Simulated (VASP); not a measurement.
Level of theory: PBE GGA, VASP's PBE PAW potentials (set 64) (plane waves; VASP).

VASP ran on this input.

KPOINTS:
```
Automatic
0
gamma
7 7 7
```

**INCAR**
```
# general
SYSTEM  = SbAs
PREC    = Accurate
ENCUT   = 400
LREAL   = .FALSE.
LASPH   = .TRUE.
ISYM    = -1

# electronic loop
EDIFF   = 1E-6
NELM    = 100
ALGO    = Normal
LMAXMIX = 4

# smearing
ISMEAR  = 0
SIGMA   = 0.05

# functional
GGA     = PE

# ions
ISIF    = 2

# output
LWAVE   = .FALSE.
LCHARG  = .FALSE.
```

POSCAR:
```
SbAs
1.0
  0.0000000000   2.8116880000   2.8116880000
  2.8116880000   0.0000000000   2.8116880000
  2.8116880000   2.8116880000   0.0000000000
As Sb
1 1
direct
  0.0000000000   0.0000000000   0.0000000000
  0.5000000000   0.5000000000   0.5000000000
```

POTCAR, in this order: As Sb (PBE.64 set). Program: vasp_std.

Output of the run:

**OSZICAR**
```
       N       E                     dE             d eps       ncg     rms          rms(c)
DAV:   1     0.241218464676E+02    0.24122E+02   -0.35282E+03  6174   0.748E+02
DAV:   2    -0.757632291441E+01   -0.31698E+02   -0.30824E+02  8981   0.111E+02
DAV:   3    -0.862210847362E+01   -0.10458E+01   -0.10322E+01  7224   0.221E+01
DAV:   4    -0.862969000035E+01   -0.75815E-02   -0.75743E-02  7886   0.208E+00
DAV:   5    -0.862972647926E+01   -0.36479E-04   -0.36478E-04  7164   0.144E-01    0.355E+00
DAV:   6    -0.856838488445E+01    0.61342E-01   -0.22470E-01  6521   0.212E+00    0.214E+00
DAV:   7    -0.856880990038E+01   -0.42502E-03   -0.29817E-02  7398   0.103E+00    0.770E-01
DAV:   8    -0.856906019705E+01   -0.25030E-03   -0.20343E-03  6502   0.303E-01    0.107E-01
DAV:   9    -0.856915983302E+01   -0.99636E-04   -0.16765E-04  6934   0.110E-01    0.580E-02
DAV:  10    -0.856915990345E+01   -0.70435E-07   -0.11500E-05  7515   0.250E-02    0.157E-02
DAV:  11    -0.856915996046E+01   -0.57006E-07   -0.65353E-06  6297   0.162E-02
   1 F= -.85691600E+01 E0= -.85687507E+01  d E =-.818475E-03
```

**OUTCAR**
```
------------------------ aborting loop because EDIFF is reached ----------------------------------------
  FORCE on cell =-STRESS in cart. coord.  units (eV):
  Direction    XX          YY          ZZ          XY          YZ          ZX
  --------------------------------------------------------------------------------------
  Total        2.7497760      2.7497755      2.7497780     -0.0000011     -0.0000021     -0.0000027
  in kB       99.1006535     99.1006364     99.1007273     -0.0000402     -0.0000775     -0.0000961
  external PRESSURE =      99.1006724 kB  Pullay stress =       0.0000000 kB
  volume of cell :       44.46
      direct lattice vectors                 reciprocal lattice vectors
     0.000000000  2.811688000  2.811688000    -0.177829119  0.177829119  0.177829119
     2.811688000  0.000000000  2.811688000     0.177829119 -0.177829119  0.177829119
     2.811688000  2.811688000  0.000000000     0.177829119  0.177829119 -0.177829119
 POSITION                                       TOTAL-FORCE (eV/Angst)
 -----------------------------------------------------------------------------------
      0.00000      0.00000      0.00000        -0.000000      0.000000      0.000000
      2.81169      2.81169      2.81169         0.000000     -0.000000     -0.000000
 -----------------------------------------------------------------------------------
    total drift:                               -0.000000     -0.000000     -0.000000
  FREE ENERGIE OF THE ION-ELECTRON SYSTEM (eV)
  ---------------------------------------------------
  free  energy   TOTEN  =        -8.5691599605 eV

  energy  without entropy=       -8.5683414853  energy(sigma->0) =       -8.56875072
```
(Selected blocks of OUTCAR.)

File OUTCAR:
```
 val. band max:        7.9930570062   @ k =   0.0000  -0.4286   0.0000

 cond. band min:       8.1648440228   @ k =  -0.1429  -0.4286  -0.1429


 Fermi energy:         8.1132894788

 k-point     1 :       0.0000    0.0000    0.0000
  band No.  band energies     occupation
      1      -6.4655      2.00000
      2       3.8474      2.00000
      3       6.0540      2.00000
      4       6.0540      2.00000
      5       6.0540      2.00000
      6      12.1464      0.00000
      7      12.1464      0.00000
      8      12.1464      0.00000
      9      13.2383      0.00000

 k-point     2 :       0.1429    0.0000    0.0000
  band No.  band energies     occupation
      1      -6.1962      2.00000
      2       2.3538      2.00000
      3       6.0919      2.00000
      4       6.0919      2.00000
      5       6.9727      2.00000
      6      10.9654      0.00000
      7      10.9654      0.00000
      8      11.2819      0.00000
      9      13.2193      0.00000

 k-point     3 :       0.2857    0.0000    0.0000
  band No.  band energies     occupation
      1      -5.4007      2.00000
      2       0.0619      2.00000
      3       6.2814      2.00000
      4       6.2814      2.00000
      5       7.6746      2.00000
      6       9.2752      0.00000
      7       9.2752      0.00000
      8      10.0311      0.00000
      9      14.2753      0.00000

 k-point     4 :       0.4286    0.0000    0.0000
  band No.  band energies     occupation
      1      -4.1696      2.00000
      2      -2.0130      2.00000
      3       6.7083      2.00000
      4       6.7083      2.00000
      5       7.9346      2.00000
      6       7.9931      1.99933
      7       7.9931      1.99933
      8       9.1856      0.00000
      9      16.5205      0.00000

 k-point     5 :      -0.4286    0.0000    0.0000
  band No.  band energies     occupation
      1      -4.1696      2.00000
      2      -2.0130      2.00000
      3       6.7083      2.00000
...
```

The run gives a metal: five bands are filled at k-point 1 but seven at k-point 4. The "val. band max" and "cond. band min" lines are only the levels of the 7 × 7 × 7 mesh next to the Fermi energy, and the space between them is no band gap.

Unless said otherwise, spin-orbit coupling is left out, though it shifts the bands of the heavy elements here.

The structure was generated: SbAs was put into the rocksalt type (Fm-3m), which need not be its known phase. The cell was not relaxed at this level. The run is one of a series of settings (ISYM = -1 against the base run), some of them coarse on purpose.
